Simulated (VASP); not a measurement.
These are HSE06 screened hybrid, VASP's PBE PAW potentials (set 64) (plane waves; VASP) values and carry that method's errors.

A VASP calculation is set up with these files.

**INCAR**
```
! general
SYSTEM    =  Hf32O63
PREC      =  Normal
ENCUT     =  400   ! plane-wave cut-off (eV)
LREAL     =  Auto   ! projection in real space or not
LASPH     =  T   ! aspherical one-centre terms
ISYM      =  0
NELECT    =  507.0

! electronic loop
EDIFF     =  1E-5   ! SCF stop (eV)
NELM      =  50
NELMIN    =  4
ALGO      =  Normal
LMAXMIX   =  6

! smearing
ISMEAR    =  0   ! Gaussian
SIGMA     =  0.05

! functional
GGA       =  PE   ! PBE
LHFCALC   =  T
AEXX      =  0.25
HFSCREEN  =  0.2
PRECFOCK  =  Fast

! spin
ISPIN     =  2
NUPDOWN   =  1

! ions
ISIF      =  0

! output
LWAVE     =  F
LCHARG    =  F
LORBIT    =  10
```

### POSCAR
```
Hf32O63
1
   10.2706259136     0.0000000000    -0.0142666466
    0.0000000000    10.3806340934     0.0000000000
   -1.7810476476     0.0000000000    10.4743597843
Hf O
32 63
Direct
  0.1391794200   0.2280172412   0.3532175216
  0.3608479736   0.2713293189   0.1466510693
  0.3620789901   0.4783042212   0.3964384064
  0.1380680896   0.0216027458   0.1032053873
  0.1389040874   0.2280485484   0.8527801748
  0.3639520097   0.2751872257   0.6434632658
  0.3612273503   0.4787933308   0.8953078756
  0.1392539284   0.0222428002   0.6037401646
  0.1387653832   0.7286529513   0.3531574227
  0.3609955375   0.7710595243   0.1469351475
  0.3612986953   0.9778432933   0.3967764079
  0.1381257081   0.5215428848   0.1033261697
  0.1383915880   0.7287701551   0.8536980055
  0.3610572485   0.7713638105   0.6469166973
  0.3613112443   0.9783617657   0.8963751374
  0.1395246342   0.5223882402   0.6037414994
  0.6381426237   0.2279256062   0.3545137716
  0.8609582154   0.2709349383   0.1472285578
  0.8622802741   0.4778586549   0.3971748475
  0.6380834606   0.0216559096   0.1036525564
  0.6391431694   0.2291734792   0.8526690172
  0.8615352829   0.2717055792   0.6467588317
  0.8617546601   0.4782648400   0.8972595044
  0.6384658058   0.0213019731   0.6032832561
  0.6382469118   0.7272526598   0.3543049011
  0.8608095719   0.7712477167   0.1471657860
  0.8617613017   0.9779521535   0.3974696940
  0.6382291685   0.5210607746   0.1038432678
  0.6385205637   0.7276026295   0.8538845141
  0.8610697054   0.7712607831   0.6470979592
  0.8611603379   0.9782246502   0.8971255722
  0.6381761098   0.5202825863   0.6035921388
  0.2297200336   0.3708403664   0.4908643213
  0.2761229307   0.1293420956   0.0103850864
  0.2763768643   0.1203960643   0.2604153469
  0.2221924704   0.3783249875   0.2387743773
  0.0343041660   0.1661046412   0.1728926705
  0.4644363286   0.3326331246   0.3297241858
  0.4652908629   0.4151030120   0.0765793816
  0.0347553829   0.0834162887   0.4224321978
  0.2237506821   0.3709766151   0.9884387383
  0.2767587542   0.1295388103   0.5104952824
  0.2760031583   0.1204414106   0.7605971088
  0.2243548700   0.3791490217   0.7382913322
  0.0342420159   0.1665785241   0.6721711345
  0.4671319826   0.3371557129   0.8222077428
  0.0342764258   0.0835885948   0.9223479654
  0.2234939831   0.8710800603   0.4899186845
  0.2764414657   0.6290838819   0.0100996731
  0.2754104403   0.6214344848   0.2599356539
  0.2236028883   0.8793545166   0.2396559626
  0.0339132668   0.6663956886   0.1721640219
  0.4644435746   0.8311940471   0.3292852104
  0.4651467551   0.9167203130   0.0781672048
  0.0352271221   0.5827916301   0.4221999172
  0.2234621579   0.8709849328   0.9897143060
  0.2759911928   0.6297841200   0.5103101971
  0.2756876870   0.6216104889   0.7605488289
  0.2235625220   0.8787572434   0.7398405548
  0.0344569243   0.6664736568   0.6722262985
  0.4655664859   0.8332180329   0.8277221797
  0.4652176822   0.9170410066   0.5791433138
  0.0346461796   0.5831605791   0.9222109122
  0.7236567882   0.3710158547   0.4905849894
  0.7760202720   0.1289458951   0.0105528631
  0.7759413220   0.1204558391   0.2609039972
  0.7235391679   0.3786532866   0.2404178821
  0.5345524177   0.1669537922   0.1726716025
  0.9658779298   0.3330992364   0.3284121967
  0.9648259022   0.4163713923   0.0781760533
  0.5351700250   0.0811473944   0.4211371642
  0.7232198163   0.3704801412   0.9896555823
  0.7762323481   0.1291684249   0.5106608609
  0.7757896457   0.1207448132   0.7606483757
  0.7228826740   0.3792330404   0.7392625959
  0.5363888651   0.1717925617   0.6676168360
  0.9649875946   0.3333590592   0.8275969253
  0.9663064415   0.4162695266   0.5777513324
  0.5340590969   0.0846484208   0.9209890327
  0.7232633784   0.8704811587   0.4903650138
  0.7759774271   0.6287249506   0.0109729818
  0.7759422123   0.6203662384   0.2611745962
  0.7226242762   0.8786051367   0.2403387673
  0.5339863750   0.6652204291   0.1737740526
  0.9651120974   0.8330943707   0.3280174661
  0.9648570663   0.9165172147   0.0781436159
  0.5341295558   0.5804298340   0.4251794875
  0.7232528225   0.8705717674   0.9899409501
  0.7747564648   0.6287267092   0.5107515896
  0.7764773511   0.6210994125   0.7613766222
  0.7230068831   0.8788941707   0.7399298097
  0.5326454033   0.6623512251   0.6731938487
  0.9649051818   0.8332737242   0.8280695053
  0.9652791895   0.9167386761   0.5785217814
  0.5342087015   0.5839143591   0.9235293019
```

File KPOINTS:
```
Automatic mesh
0
Gamma
1 1 1
0 0 0
```

POTCAR, in this order: Hf O (PBE.64 set). Program: vasp_gam. Read from the step before: WAVECAR. The INCAR's line for the spin-polarised start is left out here.

Output of the run:

**OSZICAR**
```
       N       E                     dE             d eps       ncg     rms          rms(c)
DAV:   1    -0.115061755787E+04   -0.11506E+04   -0.41719E+01  1312   0.115E+01    0.271E+01
DAV:   2    -0.115057612121E+04    0.41437E-01   -0.17108E+00  1664   0.210E+00    0.220E+01
DAV:   3    -0.115045428909E+04    0.12183E+00   -0.43613E-01  1320   0.937E-01    0.146E+01
DAV:   4    -0.115043061754E+04    0.23672E-01   -0.45478E-02  1376   0.369E-01    0.907E+00
DAV:   5    -0.115042194262E+04    0.86749E-02   -0.12831E-02  1400   0.225E-01    0.555E+00
DAV:   6    -0.115042029549E+04    0.16471E-02   -0.31035E-03  1384   0.109E-01    0.340E+00
DAV:   7    -0.115041995478E+04    0.34071E-03   -0.76987E-04  1544   0.488E-02    0.210E+00
DAV:   8    -0.115041996810E+04   -0.13321E-04   -0.24579E-04  1472   0.294E-02    0.129E+00
DAV:   9    -0.115042002669E+04   -0.58589E-04   -0.41228E-05  1200   0.131E-02    0.782E-01
DAV:  10    -0.115042007383E+04   -0.47142E-04   -0.16189E-05   856   0.902E-03    0.473E-01
DAV:  11    -0.115042010629E+04   -0.32453E-04   -0.68629E-06   752   0.509E-03    0.288E-01
DAV:  12    -0.115042012668E+04   -0.20389E-04   -0.22065E-06   704   0.283E-03    0.176E-01
DAV:  13    -0.115042013920E+04   -0.12521E-04   -0.11625E-06   704   0.212E-03    0.108E-01
DAV:  14    -0.115042014679E+04   -0.75955E-05   -0.48531E-07   704   0.128E-03
   1 F= -.11504201E+04 E0= -.11504201E+04  d E =-.934207E-13  mag=     1.0000
```

### OUTCAR
```
------------------------ aborting loop because EDIFF is reached ----------------------------------------
  volume of cell :     1116.47
      direct lattice vectors                 reciprocal lattice vectors
    10.270625914  0.000000000 -0.014266647     0.097388052  0.000000000  0.016559748
     0.000000000 10.380634093  0.000000000     0.000000000  0.096333229  0.000000000
    -1.781047648  0.000000000 10.474359784     0.000132648  0.000000000  0.095493784
 POSITION                                       TOTAL-FORCE (eV/Angst)
 -----------------------------------------------------------------------------------
      0.80036      2.36696      3.69774        -0.180852     -0.036247     -0.105793
      3.44494      2.81657      1.53093         0.189474      0.024989      0.088723
      3.01270      4.96510      4.14727         0.156682     -0.030620      0.035488
      1.23423      0.22425      1.07904        -0.188414      0.019577     -0.092934
     -0.09221      2.36729      8.93034        -0.183667     -0.014471     -0.085392
      2.59198      2.85662      6.73467         0.084769     -0.074921      0.110174
      2.11544      4.97018      9.37262         0.169326     -0.048475      0.129941
      0.35494      0.23089      6.32181        -0.179314      0.037264     -0.103865
      0.79622      7.56388      3.69712        -0.183319     -0.018719     -0.102413
      3.44595      8.00409      1.53390         0.177545      0.017774      0.103276
      3.00409     10.15063      4.15082         0.184028     -0.020775      0.088606
      1.23461      5.41395      1.08030        -0.197569      0.020877     -0.093966
     -0.09911      7.56510      8.93997        -0.195472     -0.029877     -0.084450
      2.55609      8.00725      6.77089         0.193490      0.011524      0.093747
      2.11441     10.15602      9.38380         0.194840     -0.005549      0.094887
      0.35771      5.42272      6.32182        -0.215521      0.013454     -0.085182
      5.92272      2.36601      3.70420        -0.186434     -0.033448     -0.132782
      8.58036      2.81248      1.52984         0.170876      0.037600      0.102147
      8.14877      4.96048      4.14785         0.189539     -0.024767      0.080729
      6.36891      0.22480      1.07659        -0.181337      0.036697     -0.085556
      5.04576      2.37897      8.92204        -0.188679     -0.010665     -0.095922
      7.69660      2.82048      6.76209         0.192474      0.014781      0.100315
      7.25270      4.96469      9.38592         0.192279     -0.028301      0.110650
      5.48297      0.22113      6.30990        -0.187933      0.034021     -0.110651
      5.92416      7.54934      3.70201        -0.181342     -0.009655     -0.104796
      8.57894      8.00604      1.52919         0.189000      0.024856      0.095889
      8.14292     10.15176      4.15095         0.196622     -0.031221      0.079608
      6.37006      5.40894      1.07859        -0.186046      0.036686     -0.095413
      5.03720      7.55298      8.93478        -0.191569     -0.038068     -0.086868
      7.69121      8.00618      6.76565         0.189042      0.027860      0.099614
      7.24683     10.15459      9.38453         0.188921     -0.024820      0.108231
      5.47944      5.40086      6.31314        -0.113521      0.129102     -0.109316
      1.48512      3.84956      5.13821         0.067938     -0.018066     -0.013183
      2.81746      1.34265      0.10484        -0.137078      0.009365     -0.004946
      2.37475      1.24979      2.72374        -0.142189     -0.014485      0.004268
      1.85679      3.92725      2.49784         0.141543      0.004075     -0.003405
      0.04440      1.72427      1.81045         0.050354      0.017437      0.072166
      4.18280      3.45294      3.44702        -0.027464     -0.020028     -0.105989
      4.64244      4.30903      0.79548        -0.048308      0.024828     -0.069538
     -0.39541      0.86591      4.42421         0.050328     -0.018666      0.082335
      0.53760      3.85097     10.35007         0.132508     -0.018020     -0.012043
      1.93327      1.34469      5.34316        -0.147726      0.003134     -0.018776
      1.48007      1.25026      7.96283        -0.154552     -0.046227      0.026639
      0.98933      3.93581      7.72993         0.132294      0.042734     -0.001636
     -0.84548      1.72919      7.04007         0.046270      0.016712      0.077374
      3.33335      3.49989      8.60544        -0.060894     -0.027310     -0.057854
     -1.29071      0.86770      9.66052         0.052456     -0.020587      0.069897
      1.42285      9.04236      5.12840         0.138571     -0.011653      0.004030
      2.82124      6.53029      0.10184        -0.137244      0.020457     -0.002537
      2.36568      6.45088      2.71873        -0.135819      0.007572     -0.011778
      1.86970      9.12826      2.50705         0.130723      0.006910      0.003980
      0.04168      6.91761      1.80282         0.048128      0.017772      0.078360
      4.18365      8.62832      3.44243        -0.036546     -0.001555     -0.081258
      4.63813      9.51614      0.81212        -0.041790      0.014578     -0.082518
     -0.39015      6.04975      4.42177         0.041013     -0.012294      0.085837
      0.53237      9.04138     10.36344         0.138619     -0.018724     -0.012799
      1.92572      6.53756      5.34124        -0.154876      0.032953      0.012446
      1.47691      6.45271      7.96233        -0.125128     -0.015811     -0.010065
      0.97844      9.12206      7.74617         0.143920      0.014245     -0.005783
     -0.84337      6.91842      7.04065         0.048921      0.011563      0.071466
      3.30745      8.64933      8.66322        -0.051229     -0.011915     -0.081018
      3.74659      9.51947      6.05952        -0.040219      0.003077     -0.081610
     -1.28666      6.05358      9.65907         0.039506     -0.012391      0.077189
      6.55865      3.85138      5.12824         0.151107     -0.023393      0.003753
      7.95142      1.33854      0.09946        -0.132075      0.012129      0.000328
      7.50472      1.25041      2.72173        -0.135075     -0.013993      0.007531
      7.00300      3.93066      2.50790         0.138373      0.010560      0.005699
      5.18265      1.73309      1.80100         0.042729      0.005971      0.076517
      9.33525      3.45778      3.42613        -0.049157     -0.009163     -0.068713
      9.77013      4.32220      0.80508        -0.044042      0.018430     -0.087462
      4.74647      0.84236      4.40351         0.045291      0.007412      0.090526
      5.66530      3.84582     10.35569         0.143878     -0.019578     -0.013327
      7.06288      1.34085      5.33777        -0.141793      0.015682      0.007521
      6.61309      1.25341      7.95624        -0.136293     -0.010726     -0.002806
      6.10780      3.93668      7.73299         0.159077      0.009229      0.002855
      4.31999      1.78332      6.98521         0.043069     -0.051443      0.116636
      8.43704      3.46048      8.65478        -0.051591     -0.010190     -0.083333
      8.89557      4.32114      6.03779        -0.052237      0.018471     -0.079302
      3.84480      0.87870      9.63915         0.044419     -0.026549      0.076180
      6.55500      9.03615      5.12594         0.133605     -0.015828      0.012031
      7.95023      6.52656      0.10386        -0.130236      0.011757     -0.001112
      7.50425      6.43979      2.72457        -0.139664     -0.017463      0.012481
      6.99375      9.12048      2.50709         0.142225      0.006903      0.001739
      5.17487      6.90541      1.81255         0.047680      0.017437      0.080707
      9.32809      8.64805      3.42200        -0.046132     -0.010831     -0.070372
      9.77051      9.51403      0.80474        -0.041316      0.020925     -0.084377
      4.72858      6.02523      4.44586         0.065871      0.017661      0.067239
      5.66513      9.03709     10.35868         0.141757     -0.016016     -0.007423
      7.04756      6.52658      5.33874        -0.116750      0.014633     -0.001384
      6.61886      6.44741      7.96385        -0.132520     -0.007626      0.005430
      6.10788      9.12348      7.73998         0.145967      0.013787     -0.008742
      4.27161      6.87563      7.04368         0.063867      0.067818      0.080778
      8.43535      8.64991      8.65973        -0.040647     -0.014775     -0.079539
      8.88365      9.51633      6.04587        -0.048506      0.007228     -0.084453
      3.84181      6.06140      9.66576         0.049172     -0.014602      0.068422
 -----------------------------------------------------------------------------------
    total drift:                               -0.001639     -0.223623      0.107228
  FREE ENERGIE OF THE ION-ELECTRON SYSTEM (eV)
  ---------------------------------------------------
  free  energy   TOTEN  =     -1150.4201467928 eV

  energy  without entropy=    -1150.4201467928  energy(sigma->0) =    -1150.42014679
...
```
(Selected blocks of OUTCAR.)

The cell is charged, with a uniform compensating background. The supercell is sampled at Γ alone, which is coarse: total energies, pressure and levels can be off, energies of defects by several tenths of an eV. The run has a spin-polarised start.

The cell is a supercell of monoclinic HfO2 (P2_1/c), the stable phase at ambient conditions, with one oxygen vacancy (vac_O8), charge -1. The unpaired electron is spread thinly over all the Hf atoms, as in a conduction-band state, and isn't bound at the vacancy, so the energy isn't that of a localised negative charge state. The cell's shape comes from a PBE relaxation.
